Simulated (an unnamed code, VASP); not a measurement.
# CF in two plane-wave programs, part 3 of 3

Aim: how closely do two programs agree when they are given the same cell, functional and k mesh? The cell is taken from a series of runs on this material, whose earlier steps may have relaxed, scaled, displaced or heated it; both programs get it as it stands.

VASP 6.6.1 and the unnamed code.

So far: Starting point; VASP: zone-centre phonons, PBE.

## (3) the unnamed code: zone-centre phonons, PBE

Level of this step: the unnamed code beside VASP: Kohn-Sham DFT, plane waves, PBE (unnamed code).

The unnamed code runs on its default PAW (the set named soft_2) files.

The same cell, functional and mesh now go to the unnamed code, which takes its cutoff from its data sets.

input.yaml

```yaml
crystal:
  lattice:
    - [2.6061419076, 2.9803e-06, 0.0]
    - [-1.3030735348, 2.2569836076, 0.0]
    - [0.0, 0.0, 30.3505438204]
  atoms:
    - { symbol: C, position: [0.0, 0.0, 0.26000765] }
    - { symbol: C, position: [0.3333333333, 0.6666666667, 0.2762361187] }
    - { symbol: F, position: [0.0, 0.0, 0.2148061178] }
    - { symbol: F, position: [0.3333333333, 0.6666666667, 0.3214376509] }
  periodic: [true, true, false]
kpoints:
  mp_grid: { grid: [12, 12, 1] }
hamiltonian:
  xc: pbe
scf:
  occupations: { method: fixed }
output:
  eigenvalues: true
phonons:
  method: dfpt
  dielectric: true
```

Started as:

```console
$ dft run input.yaml --threads 8 --pin off --max-ram 14336MiB --backend cpu --events-out ev --progress --plain --runs-dir out
```

Numbers of over 12 decimals in the logs are rounded to 6 here.

What it wrote:

```text
Warning: phonons.dielectric: true without phonons.rigid_motions: the static dielectric tensor ε⁰ will be withheld (ε∞, Z* and the rows of modes are given); for a crystal or a slab, whose only rigid motions are the translations, set phonons.rigid_motions: translations
Warning: crystal.symmetry: narrowed to the stabiliser of the run's FFT grids — unitary ops 12 → 6. A phonons.method: dfpt run fills in the rows of the dynamical matrix that it does not solve by its symmetry operations, which is exact only for operations that map its FFT grids onto themselves: filled in by any other, the frequencies could depend on the order in which like atoms are typed, or, by more than the grids' own error, on where the crystal sits among the grids' points. Excluded: 6 operations. The run can therefore solve more perturbations, solve them on more k-points, or both, and cost more. [rest of the remark cut]
Engine: dft, aarch64-unknown-linux-gnu
Pseudopotentials: kind: paw
Pseudopotential: C, paw, valence charge 4, recommended cutoff 420 eV (normal), C.paw
Pseudopotential: F, paw, valence charge 7, recommended cutoff 420 eV (normal), F.paw
Functional definition: PBE
  parameter kappa = 0.804
  parameter beta = 0.066725
  exchange = pbe_x(kappa = kappa, mu = beta*pi^2/3)
  correlation = pbe_c(beta = beta)
Crystal: 4 atoms, lattice volume = 178.523 Å³
Basis set: ecut = 420 eV, 3575 PW (Γ), exchange–correlation on 36×36×432 points (8 copies of the dense FFT grid, shifted against one another)
Bands: 15, of which v1, the nominal top of the filled ones, is band 11 counted from 1 (10 counted from 0)
Symmetry: 12 space group operations
k-points: 43 of 144 (irreducible under 2 space group operations, time reversal used)
Non-local potential: C, projectors of the file, l = 0: 2, l = 1: 2, l = 2: 1
Non-local potential: F, projectors of the file, l = 0: 2, l = 1: 2, l = 2: 1
PAW form: soft (Blöchl's): semilocal exchange-correlation on the pseudo side does not see the compensation charge
PAW one-centre angular grid: C, 110 points (default); XC on 64 Gauss nodes
PAW one-centre angular grid: F, 110 points (default); XC on 64 Gauss nodes
Initial density: superposition of atomic densities (neutral atoms: chi_scale 0, normalization atom), corrected by the library's trained network
Initial wavefunctions: pseudopotential atomic-orbital guess
Functional: x = pbe(κ = 0.804, μ = 0.219515), c = pbe(β = 0.066725)
SCF iter   1: F=—  HF=-2116.315395 eV  |F-HF|=—  |Δ(HF+E_count)|=         —  Δρ=3.94e-3  dr2=1.04e-2  ethr=1.77e-3  ⟨swp⟩=7.6  Hψ=4285  notcnv=0  defer=79
preconditioner: auto → Resta (q_TF=auto, 1.925 Å⁻¹)  ε∞=1.5  [insulator: Δε(μ)=3.253 eV  Ē_g=18.323 eV  n_scr=18 (ndim 8)  ℏωp=13.0 eV  f_vac=0.798  ε∞_Penn≈1.5  vacuum switching on, ρ_ref=2.4e-2 e/Å³]
SCF iter   2: F=—  HF=-2116.314227 eV  |F-HF|=—  |Δ(HF+E_count)|=   1.17e-3  Δρ=1.62e-3  dr2=2.16e-3  ethr=4.73e-5  ⟨swp⟩=4.1  Hψ=1932  notcnv=0  defer=85
SCF iter   3: F=—  HF=-2116.314713 eV  |F-HF|=—  |Δ(HF+E_count)|=   4.85e-4  Δρ=8.39e-4  dr2=1.05e-3  ethr=9.81e-6  ⟨swp⟩=4.4  Hψ=1497  notcnv=0  defer=85
SCF iter   4: F=—  HF=-2116.314539 eV  |F-HF|=—  |Δ(HF+E_count)|=   1.74e-4  Δρ=1.20e-4  dr2=1.83e-5  ethr=4.76e-6  ⟨swp⟩=3.0  Hψ=1297  notcnv=0  defer=85
SCF iter   5: F=—  HF=-2116.314611 eV  |F-HF|=—  |Δ(HF+E_count)|=   7.17e-5  Δρ=3.36e-5  dr2=2.13e-6  ethr=8.31e-8  ⟨swp⟩=3.8  Hψ=1637  notcnv=0  defer=85
SCF iter   6: F=—  HF=-2116.314672 eV  |F-HF|=—  |Δ(HF+E_count)|=   6.07e-5  Δρ=1.72e-5  dr2=3.20e-7  ethr=9.70e-9  ⟨swp⟩=2.9  Hψ=1243  notcnv=0  defer=84
SCF iter   7: F=—  HF=-2116.314672 eV  |F-HF|=—  |Δ(HF+E_count)|=   3.15e-7  Δρ=1.11e-6  dr2=1.47e-9  ethr=1.45e-9  ⟨swp⟩=2.8  Hψ=1319  notcnv=0  defer=84
SCF iter   8: F=—  HF=-2116.314672 eV  |F-HF|=—  |Δ(HF+E_count)|=   4.95e-9  Δρ=5.63e-7  dr2=2.83e-10  ethr=6.67e-12  ⟨swp⟩=3.8  Hψ=1644  notcnv=0  defer=84
SCF iter   9: F=-2116.314672 eV  HF=-2116.314672 eV  |F-HF|=4.68e-11  |Δ(HF+E_count)|=  2.15e-10  Δρ=1.64e-7  dr2=3.01e-11  ethr=1.00e-12  ⟨swp⟩=21.2  Hψ=6183  notcnv=0
SCF 1 converged in 9 iterations: F = -2116.314672 eV  dr2 = 3.01e-11
  greatest PAW one-centre occupation: 0.934 electrons in one spin orbital (limit 2), on the F atom at site 3 (counted from 0), in its partial waves of l = 0
DFPT response loops at Γ: preconditioner auto → none (the input reference at scf.mixing.eps_inf says where Resta's filter doesn't serve); β = 0.50; Broyden in place of MSR1
SCF converged after 9 iterations
Free energy (F): -2116.314672 eV
Harris-Foulkes:  -2116.314672 eV  (|F-HF|=4.68e-11)
Internal energy: -2116.314672 eV  (E = F + TS)
E sigma→0 (E₀):  -2116.314672 eV
Fermi energy:    -7.703679 eV
--- Per-component energies (eV) ---
  E_band       = -381.961782
  E_kinetic    = 590.979777
  E_local      = -46142.716915  (includes V_loc(G=0)·N_el)
  E_nonlocal   = 199.441033
  E_hartree    = 22718.134931
  E_xc         = -253.944835
  E_vxc        = -321.499561  (∫ρ·V_xc dr)
  E_paw        = -598.677145  (= ΣΔE_a)
  E_vpaw       = -144.440308  (= ΣTr[D̂ρ^β])
  E_aug_tail   = 0.004131  (compensation charges beyond the density's cutoff)
  E_ewald      = 21370.464351
  E_smearing   = -0.000000  (= −TS)
  E_closure    = -0.000000  (closes the sum)
  Σ components = -2116.314672   (vs F -2116.314672, Δ=0.00e0)
--- Band table (eV; the first three rows and the last of 43) ---
  k-point 0: bands = [... 7 lower, -10.8193, -10.8193, -7.7037, -7.7037, -4.4946, -0.3387, -0.3387, -0.2916]
  k-point 1: bands = [... 7 lower, -10.9386, -10.8442, -8.1649, -7.8681, -4.1259, -0.3163 (-0.3165°), -0.0658, 0.0675]
  k-point 2: bands = [... 7 lower, -11.2547, -10.9208, -9.1340, -8.2298, -3.4381, -0.1982 (-0.1982°), 0.5027, 0.7442]
  k-point 42: bands = [... 7 lower, -12.3987, -11.6793, -10.9539, -10.1238, -0.2892, 2.1268, 3.2731, 3.3432]
  ° read free of the cell's end (the report's vacuum.weakly_bound_levels)
--- Phonons (Γ-DFPT): 8 representative perturbations + reference, on 43 of 144 k-points (Σ response iterations 37) ---
  ASR residual: 1.820e-4 → 0.000e0 eV/Å²; symmetrization residual: 1.106e-4 eV/Å²
  The last average, over the group as it would stand without the narrowing to the FFT grids, took up to 1.099e-6 eV/Å² of the zone centre's force constants
  ASR residual per site (eV/Å²): 7.79e-5 7.86e-5 1.81e-4 1.82e-4
  Γ frequencies (cm⁻¹): 0.00 0.00 0.00 255.30 255.30 318.02 318.02 673.65 1187.26 1187.26 1195.65 1296.71
  ε∞ (high-frequency dielectric tensor):
        1.399187     0.000000     0.000000
        0.000000     1.399187     0.000000
        0.000000     0.000000     1.113633
  α∞ (the layer's polarisability for a field applied outside it; Å, Gaussian; ε∞ is over the cell's 30.351 Å):
        0.964125     0.000000     0.000000
        0.000000     0.964125     0.000000
        0.000000     0.000000     0.274447
  ε⁰ (static dielectric tensor): not given — the deck does not say what the cell's rigid motions are, and on a molecule in a box or a wire the rigid rotations would enter the sum over the modes at Γ. For a crystal or a slab, whose only rigid motions are the translations, set phonons.rigid_motions: translations.
  Born effective charges Z* (e; rows j = field, columns β = displacement):
    site 0:
         0.28745    0.00000    0.00000
         0.00000    0.28745    0.00000
         0.00000    0.00000    0.32887
    site 1:
         0.28745    0.00000    0.00000
         0.00000    0.28745    0.00000
         0.00000    0.00000    0.32887
    site 2:
        -0.28745   -0.00000   -0.00000
        -0.00000   -0.28745   -0.00000
        -0.00000   -0.00000   -0.32887
    site 3:
        -0.28745   -0.00000   -0.00000
        -0.00000   -0.28745   -0.00000
        -0.00000   -0.00000   -0.32887
  Z* charge neutrality: 4.777e-5 e pre-enforcement
  k-mesh period / interband length: 31.3 Å / 1.49 Å = 20.94 at k = (0.0000, 0.0000, 0.0000), direct gap 3.209 eV — 14 or more, which is no proof of convergence; an axis of the mesh has one division: compare the results on two meshes, or along an axis of vacuum in a longer cell
  optical modes at Γ without the LO–TO term, one row a degenerate level:
      ω (cm⁻¹)  modes    IR ((D/Å)²/amu)
        255.30      2             0.0000
        318.02      2             1.0362
        673.65      1             0.0000
       1187.26      2             0.0000
       1195.65      1             0.6782
       1296.71      1             0.0000
```

Run time: 18 s. Hardware: 8 threads of Arm Neoverse V2, shared host; peak memory 0.86 GiB.

## (4) Comparison

Known differences besides the potentials themselves: fixed occupations in the unnamed code, narrow Gaussian smearing in VASP; the unnamed code cuts the interaction across the vacuum, VASP repeats the sheet without a dipole correction; the cutoff is 420 eV in the unnamed code and 600 eV in VASP. Total energies have different zeros and are not compared.

Both answers:

```tsv
quantity	unnamed code	VASP	difference
optical mode 1 to 2 (cm⁻¹)	255.3	250.7	+1.85 %
optical mode 3 to 4 (cm⁻¹)	318.0	300.4	+5.87 %
optical mode 5 (cm⁻¹)	673.6	680.8	-1.04 %
optical mode 6 to 7 (cm⁻¹)	1187.3	1187.0	+0.02 %
optical mode 8 (cm⁻¹)	1195.7	1218.7	-1.89 %
optical mode 9 (cm⁻¹)	1296.7	1313.4	-1.27 %
```

Not compared: the dielectric constant (it scales with the vacuum, whose height the programs need not share). Modes are paired by rising frequency, not by their patterns, so a pair may set unlike modes beside each other; they are those without the splitting of longitudinal modes. Where the cell holds vacuum, a pressure given here is an average over it and none of the material.

## (5) Summary of results

- r.m.s. difference of the optical zone-centre modes, each program's sorted by frequency (zone-centre phonons, PBE): 13 cm⁻¹
- difference in optical mode 3 to 4 (zone-centre phonons, PBE): +5.9 %

**Reading.** The r.m.s. difference of the optical zone-centre modes, each program's sorted by frequency is 13 cm⁻¹ (zone-centre phonons, PBE). Among the rows given in per cent, the largest difference of the zone-centre phonons, PBE pair is in optical mode 3 to 4, +5.9 %. What causes the difference of the zone-centre phonons, PBE pair stays open here. How closely two codes agree says nothing of how well the functional describes the real material.

[Lines on the potential files, build, host, timing and source positions are cut from VASP's logs without a mark.]

[Logs are printed without paths, hosts, clocks, repeated set-up lines and the standing remarks that a program may print on its own settings, such as how far it seeks lower states.]

[Hosts, paths, dates, database ids (printed as entryN), source tags and the programs' standing remarks are cut or masked in the printed files.]

[VASP runs that did not converge can be left out without a line of their own.]
